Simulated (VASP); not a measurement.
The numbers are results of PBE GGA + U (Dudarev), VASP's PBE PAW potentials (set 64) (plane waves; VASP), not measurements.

Gaps are without spin-orbit coupling. U is 3.9 eV on Mn and 5.3 eV on Fe, and all the crystals were run as collinear antiferromagnets.

**Question.** Order these relaxed crystals by band gap, smallest first: Fe2O3, R-3c (167); MnO2, P4_2/mnm (136); MnF2, P4_2/mnm (136); MnO, R-3m (166).

**Answer.** MnO2, P4_2/mnm (136) (0.20 eV), MnO, R-3m (166) (1.66 eV), Fe2O3, R-3c (167) (2.61 eV), MnF2, P4_2/mnm (136) (3.55 eV)
